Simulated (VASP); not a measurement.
# TcAu (P4/mmm) in VASP: relaxation of cell and atoms with PBEsol

Aim: the relaxation of cell and atoms of TcAu with PBEsol.

Everything below comes from runs of VASP 6.6.1. Logs are shortened: lines on timing, memory, paths and dates and some standing lists are left out, and cuts for length are marked.

## (1) The cell of the first run

The structure is tetragonal, space group P4/mmm (No. 123). Conventional cell: a = 2.800 Å, b = 2.800 Å, c = 3.960 Å, α = 90.00°, β = 90.00°, γ = 90.00°. Within 3.7 Å of Tc (site symmetry 4/mmm) lie 4 Tc at 2.80 Å and 8 Au at 2.80 Å. Within 3.7 Å of Au (site symmetry 4/mmm) lie 8 Tc at 2.80 Å and 4 Au at 2.80 Å.

## (2) Relaxation of cell and atoms, PBEsol

The input, INCAR:

```
SYSTEM = TcAu
ALGO = Normal
EDIFF = 1E-7
EDIFFG = -0.02
ENCUT = 500
GGA = PS
GGA_COMPAT = .FALSE.
IBRION = 2
ISIF = 3
ISMEAR = 0
LASPH = .TRUE.
LCHARG = .FALSE.
LREAL = .FALSE.
LWAVE = .FALSE.
NELM = 120
NELMIN = 4
NSW = 80
PREC = Accurate
SIGMA = 0.05
```

The input, KPOINTS:

```
k-points
0
G
  5 5 5
  0 0 0
```

The input, POSCAR:

```
TcAu
1.0
    3.9600000000      0.0000000000      0.0000000000
    0.0000000000      3.9600000000      0.0000000000
    0.0000000000      0.0000000000      3.9600000000
Tc Au
2 2
Direct
    0.0000000000      0.0000000000      0.0000000000
    0.0000000000      0.5000000000      0.5000000000
    0.5000000000      0.0000000000      0.5000000000
    0.5000000000      0.5000000000      0.0000000000
```

Potentials or basis: VASP PAW PBE potentials, release 64 (Tc_pv, Au).

The run is started by

```console
> cat potpaw_PBE.64/Tc_pv/POTCAR potpaw_PBE.64/Au/POTCAR > POTCAR
> mpirun -np 1 vasp_std > vasp.out
```

OUTCAR:

```text
SYSTEM = TcAu
   EDIFF = 1E-7
   EDIFFG = -0.02
   ENCUT = 500
   GGA = PS
   IBRION = 2
   ISIF = 3
   ISMEAR = 0
   LASPH = .TRUE.
   LREAL = .FALSE.
   NELM = 120
   NELMIN = 4
   NSW = 80
   PREC = Accurate

 ion  position               nearest neighbor table
   1  0.000  0.000  0.000-   2 2.80   3 2.80   4 2.80   2 2.80   3 2.80   2 2.80   4 2.80   2 2.80
                             3 2.80   4 2.80   3 2.80   4 2.80
   2  0.000  0.500  0.500-   1 2.80   3 2.80   4 2.80   1 2.80   4 2.80   1 2.80   3 2.80   1 2.80
                             3 2.80   4 2.80   4 2.80   3 2.80
   3  0.500  0.000  0.500-   1 2.80   2 2.80   4 2.80   1 2.80   4 2.80   2 2.80   4 2.80   4 2.80
                             1 2.80   2 2.80   1 2.80   2 2.80
   4  0.500  0.500  0.000-   1 2.80   2 2.80   3 2.80   2 2.80   3 2.80   1 2.80   3 2.80   3 2.80
                             1 2.80   2 2.80   2 2.80   1 2.80

  LATTYP: Found a simple cubic cell.
 ALAT       =     3.9600000000

  Lattice vectors:

 A1 = (   3.9600000000,   0.0000000000,   0.0000000000)
 A2 = (   0.0000000000,   3.9600000000,   0.0000000000)
 A3 = (   0.0000000000,   0.0000000000,   3.9600000000)

Analysis of symmetry for initial positions (statically):
=====================================================================
 Subroutine PRICEL returns following result:

  LATTYP: Found a simple tetragonal cell.
 ALAT       =     2.8001428535
 C/A-ratio  =     1.4142135624

  Lattice vectors:

 A1 = (   0.0000000000,   1.9800000000,  -1.9800000000)
 A2 = (   0.0000000000,   1.9800000000,   1.9800000000)
 A3 = (   3.9600000000,   0.0000000000,   0.0000000000)

   2 primitive cells build up your supercell.

 Routine SETGRP: Setting up the symmetry group for a
 simple cubic supercell.

 Subroutine GETGRP returns: Found 16 space group operations
 (whereof 16 operations were pure point group operations)
 out of a pool of 48 trial point group operations.

The static configuration has the point symmetry D_4h.

Analysis of symmetry for dynamics (positions and initial velocities):
=====================================================================
 Subroutine PRICEL returns following result:

  LATTYP: Found a simple tetragonal cell.
 ALAT       =     2.8001428535
 C/A-ratio  =     1.4142135624

  Lattice vectors:

 A1 = (   0.0000000000,   1.9800000000,  -1.9800000000)
 A2 = (   0.0000000000,   1.9800000000,   1.9800000000)
 A3 = (   3.9600000000,   0.0000000000,   0.0000000000)

   2 primitive cells build up your supercell.

 Routine SETGRP: Setting up the symmetry group for a
 simple cubic supercell.

 Subroutine GETGRP returns: Found 16 space group operations
 (whereof 16 operations were pure point group operations)
 out of a pool of 48 trial point group operations.

The dynamic configuration has the point symmetry D_4h.

 Subroutine INISYM returns: Found 16 space group operations
 (whereof 16 operations are pure point group operations),
 and found     2 'primitive' translations

----------------------------------------------------------------------------------------

                                     Primitive cell

  volume of cell :      31.0496

  direct lattice vectors                    reciprocal lattice vectors
     0.000000000  1.980000000 -1.980000000     0.000000000  0.252525253 -0.252525253
     0.000000000  1.980000000  1.980000000     0.000000000  0.252525253  0.252525253
     3.960000000  0.000000000  0.000000000     0.252525253  0.000000000  0.000000000

  length of vectors
     2.800142853  2.800142853  3.960000000     0.357124637  0.357124637  0.252525253

  position of ions in fractional coordinates (direct lattice)
     0.000000000  0.000000000  0.000000000
     0.500000000  0.500000000  0.500000000

  ion indices of the primitive-cell ions
   primitive index   ion index
                 1           1
                 2           3

----------------------------------------------------------------------------------------

 KPOINTS: k-points

Automatic generation of k-mesh.
 Grid dimensions read from file:
 generate k-points for:    5    5    5

 Generating k-lattice:

  Cartesian coordinates                     Fractional coordinates (reciprocal lattice)
     0.050505051  0.000000000  0.000000000     0.200000000  0.000000000  0.000000000
     0.000000000  0.050505051  0.000000000     0.000000000  0.200000000  0.000000000
     0.000000000  0.000000000  0.050505051     0.000000000  0.000000000  0.200000000

  Length of vectors
     0.050505051  0.050505051  0.050505051

  Shift w.r.t. Gamma in fractional coordinates (k-lattice)
     0.000000000  0.000000000  0.000000000

 Subroutine IBZKPT returns following result:
 ===========================================

 Found     18 irreducible k-points:

 Following reciprocal coordinates:
            Coordinates               Weight
  0.000000  0.000000  0.000000      1.000000
  0.200000  0.000000  0.000000      2.000000
  0.000000  0.200000  0.000000      4.000000
  0.400000  0.000000  0.000000      2.000000
  0.000000  0.400000  0.000000      4.000000
  0.200000  0.200000  0.000000      8.000000
[... 10 lines left out ...]
  0.200000  0.400000  0.400000      8.000000
  0.400000  0.400000  0.400000      8.000000
   k-points           NKPTS =     18   k-points in BZ     NKDIM =     18   number of bands    NBANDS=     28
   number of dos      NEDOS =    301   number of ions     NIONS =      4
   total plane-waves  NPLWV =  27000
   dimension x,y,z NGX =    30 NGY =   30 NGZ =   30
   dimension x,y,z NGXF=    60 NGYF=   60 NGZF=   60
   ions per type =               2   2
   NGX,Y,Z   is equivalent  to a cutoff of  12.59, 12.59, 12.59 a.u.
   NGXF,Y,Z  is equivalent  to a cutoff of  25.19, 25.19, 25.19 a.u.
 SYSTEM =  TcAu
   PREC   = accura    normal or accurate (medium, high low for compatibility)
   ISTART =      0    job   : 0-new  1-cont  2-samecut
   ICHARG =      2    charge: 1-file 2-atom 10-const
   ISPIN  =      1    spin polarized calculation?
   LNONCOLLINEAR =      F non collinear calculations
   LSORBIT =      F    spin-orbit coupling
   LASPH  =      T    aspherical Exc in radial PAW
   ENCUT  =  500.0 eV  36.75 Ry    6.06 a.u.   7.22  7.22  7.22*2*pi/ulx,y,z
   NELM   =    120;   NELMIN=  4; NELMDL= -5     # of ELM steps
   EDIFF  = 0.1E-06   stopping-criterion for ELM
   LREAL  =      F    real-space projection
   EDIFFG = -.2E-01   stopping-criterion for IOM
   NSW    =     80    number of steps for IOM
   IBRION =      2    ionic relax: 0-MD 1-quasi-New 2-CG
   NFREE  =      1    steps in history (QN), initial steepest desc. (CG)
   ISIF   =      3    stress and relaxation
   ISYM   =      2    0-nonsym 1-usesym 2-fastsym
   POTIM  = 0.5000    time-step for ionic-motion
   TEBEG  =    0.0;   TEEND  =   0.0 temperature during run
   PSTRESS=    0.0 pullay stress
   NELECT =      48.0000    total number of electrons
   NUPDOWN=      -1.0000    fix difference up-down
   EMIN   =  10.00;   EMAX   =-10.00  energy-range for DOS
   EFERMI =   0.00;   METHOD = LEGACY
   ISMEAR =     0;   SIGMA  =   0.05  broadening in eV -4-tet -1-fermi 0-gaus
   EFERMI_NEDOS =   21; number of points for ismear=-14 and -15
   IALGO  =     38    algorithm
   IMIX   =      4    mixing-type and parameters
     AMIX     =   0.40;   BMIX     =  1.00
     AMIX_MAG =   1.60;   BMIX_MAG =  1.00
  volume/ion in A,a.u.               =      15.52       104.77
  Fermi-wavevector in a.u.,A,eV,Ry     =   1.502427  2.839175 30.712254  2.257287
  Thomas-Fermi vector in A             =   2.613669
   LORBIT       =      0    0 simple, 1 ext, 2 COOP (PROOUT), +10 PAW based schemes
   GGA     = PS    functional components
   LHFCALC =     F    Hartree Fock is set to
   AEXX    =    0.0000 exact exchange contribution
   IVDW    =     0    specifies the selected vdW correction
   LEPSILON=     F    determine dielectric tensor
   LRPA    =     F    only Hartree local field effects (RPA)
 conjugate gradient relaxation of ions
 non-spin polarized calculation
 Gauss-broadening in eV      SIGMA  =   0.05
  energy-cutoff  :      500.00
  volume of cell :       62.10
 maximum number of plane-waves:      1594
 NGX is ok and might be reduce to    30
   NGX = 15   NGY = 15   NGZ = 15

--------------------------------------- Ionic step        1  -------------------------------------------

 number of electron      48.0000002 magnetization

 Free energy of the ion-electron system (eV)
  ---------------------------------------------------
  ext. energy  EPLUGINS =         0.00000000
  ---------------------------------------------------
  free energy    TOTEN  =       -28.66627154 eV

  energy without entropy =      -28.65771835  energy(sigma->0) =      -28.66199495

------------------------ aborting loop because EDIFF is reached ----------------------------------------

  FORCE on cell =-STRESS in cart. coord.  units (eV):
  Direction    XX          YY          ZZ          XY          YZ          ZX
  --------------------------------------------------------------------------------------
  -------------------------------------------------------------------------------------
  Total       -0.2639675     -2.4707267     -2.4707267      0.0000000     -0.0000000      0.0000000
  in kB       -6.8104448    -63.7455295    -63.7455295      0.0000000     -0.0000000      0.0000000
  external PRESSURE =     -44.7671679 kB  Pullay stress =       0.0000000 kB
[... 289 lines left out ...]
  energy  without entropy=      -28.7520117863  energy(sigma->0) =      -28.75540180

--------------------------------------- Ionic step        9  -------------------------------------------

 number of electron      47.9999995 magnetization

 Free energy of the ion-electron system (eV)
  ---------------------------------------------------
  ext. energy  EPLUGINS =         0.00000000
  ---------------------------------------------------
  free energy    TOTEN  =       -28.76074040 eV

  energy without entropy =      -28.75398787  energy(sigma->0) =      -28.75736413

 E-fermi :  11.7802     XC(G=0): -13.5679

 val. band max:       11.7783016484   @ k =   0.4000   0.0000   0.0000
 cond. band min:      11.7863815463   @ k =   0.0000   0.2000   0.2000
 fundamental gap:      0.0080798979
 Fermi energy:        11.7802499900

 k-point     1 :       0.0000    0.0000    0.0000
  band No.  band energies     occupation
      1     -27.6110      2.00000
      2     -27.6110      2.00000
      3     -27.3947      2.00000
      4     -27.2358      2.00000
      5     -26.9837      2.00000
      6     -26.9837      2.00000
[... 578 lines left out ...]
  FREE ENERGIE OF THE ION-ELECTRON SYSTEM (eV)
  ---------------------------------------------------
  free  energy   TOTEN  =       -28.7607403960 eV

  energy  without entropy=      -28.7539878705  energy(sigma->0) =      -28.75736413

 reached required accuracy - stopping structural energy minimisation
```

Wall time 4.9 min (1 thread of Intel Xeon (Emerald Rapids), shared host); peak memory 0.19 GiB.

Results:

```yaml
Free_energy: -28.7607 eV
Relaxed_volume: 15.25 Å³/atom
Relaxed_cell: a = 4.153 Å, b = 3.832 Å, c = 3.832 Å, α = 90.00°, β = 90.00°, γ = 90.00°
Space_group_after_relaxing_to_0.1_Å: P4/mmm (No. 123)
Energy_gained_by_relaxing: 23.6 meV/atom
Ionic_steps: 9
Pressure_after_relaxing: 0.0 GPa
Band_gap_on_the_k_mesh: zero (bands 24 and 25 overlap by 1.56 eV)
```

Step by step:
| step | energy change (eV) | largest force (eV/Å) | pressure (GPa) | volume (Å³) |
| --- | --- | --- | --- | --- |
| 1 | 0.0000 | 0.0000 | -4.48 | 62.10 |
| 2 | 0.0501 | 0.0000 | 12.82 | 58.27 |
| 3 | -0.0292 | 0.0000 | 1.39 | 60.62 |
| 4 | -0.0638 | 0.0000 | 0.80 | 60.74 |
| 5 | -0.0731 | 0.0000 | 0.87 | 60.93 |
| 6 | -0.0942 | 0.0000 | 0.52 | 60.87 |
| 7 | -0.0943 | 0.0000 | 0.51 | 60.87 |
| 8 | -0.0925 | 0.0000 | -1.58 | 61.37 |
| 9 | -0.0945 | 0.0000 | 0.01 | 60.99 |

Final structure:
```cif
data_structure
_symmetry_space_group_name_H-M 'P 1'
_symmetry_Int_Tables_number 1
_cell_length_a 4.1531
_cell_length_b 3.8322
_cell_length_c 3.8322
_cell_angle_alpha 90.000
_cell_angle_beta 90.000
_cell_angle_gamma 90.000
_cell_volume 60.99
loop_
_atom_site_label
_atom_site_type_symbol
_atom_site_fract_x
_atom_site_fract_y
_atom_site_fract_z
_atom_site_occupancy
Tc1 Tc 0.00000 0.00000 0.00000 1
Tc2 Tc 0.00000 0.50000 0.50000 1
Au1 Au 0.50000 0.00000 0.50000 1
Au2 Au 0.50000 0.50000 0.00000 1
```

Levels at points of the mesh, in eV from the Fermi level:
```
           k point  band 21  band 22  band 23  band 24  band 25  band 26  band 27  band 28
(0.00, 0.00, 0.00)     0.28     0.28     0.68     1.17     1.21     1.21     1.76     2.09
```

Caveat: the PAW data sets were made with another functional, which shifts forces and pressure a little; spin-orbit coupling is left out, which moves the levels of the heavy elements.
